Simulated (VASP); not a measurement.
Crystal: ZnCuCl6.

```
CELL_PARAMETERS angstrom
3.10059 5.37037 0.00000
-3.10059 5.37037 0.00000
0.00000 -3.58024 5.61399
ATOMIC_POSITIONS crystal
Cu 0.50000 0.50000 0.50000
Cl 0.23900 0.61900 0.76000
Cl 0.90200 0.23900 0.76000
Cl 0.61900 0.90200 0.76000
Cl 0.76100 0.38100 0.24000
Cl 0.09800 0.76100 0.24000
Cl 0.38100 0.09800 0.24000
Zn 0.00000 0.00000 0.00000
```

The cell was built by a generator and needn't be a form met in nature.

Base run:

- Program: VASP 6.6.1
- Functional: PBEsol
- Dispersion: D3(BJ)
- Potentials or basis: VASP PAW PBE potentials, release 64 (Cu, Cl, Zn)
- Cutoff: 520 eV
- k mesh: 4 × 4 × 4
- Occupations: fermi-dirac, width 0.1 eV
- Spin: no spin polarisation

Its results: band gap on the k mesh none (metal or under the smearing width); pressure -4.3 GPa; largest force 1.035 eV/Å.

The run is repeated on the same cell with these changes: dispersion from D3(BJ) to none; further incar settings from ALGO = Normal; EDIFF = 1e-07; NBANDS = 42 to ALGO = Normal; EDIFF = 1e-06; NBANDS = 42. What comes out?

Band gap on the k mesh none (metal or under the smearing width); pressure -3.1 GPa; largest force 1.033 eV/Å.

Caveats: the PAW data sets were made with another functional, which shifts forces and pressure a little; an odd number of electrons without spin polarisation forces a metal; a magnetic or distorted state may lie lower; the run has no spin polarisation; semilocal functionals often make such compounds metallic where correlation or magnetic order opens a gap, which also shifts bond lengths; pairwise dispersion overbinds metals, which lowers pressure and volume (some runs).

Not every run made on this cell is shown here.

Wall times with 8 atoms in the input: PBEsol single point, 2.4 min; PBEsol+D3(BJ) single point, 2.6 min. They ran on one MPI rank of Intel Xeon 6975P-C (Granite Rapids). Launch command: `mpirun -np 1 vasp_std > vasp.out`. This isn't a like-for-like benchmark. The hosts were shared with other jobs, which can slow a run.
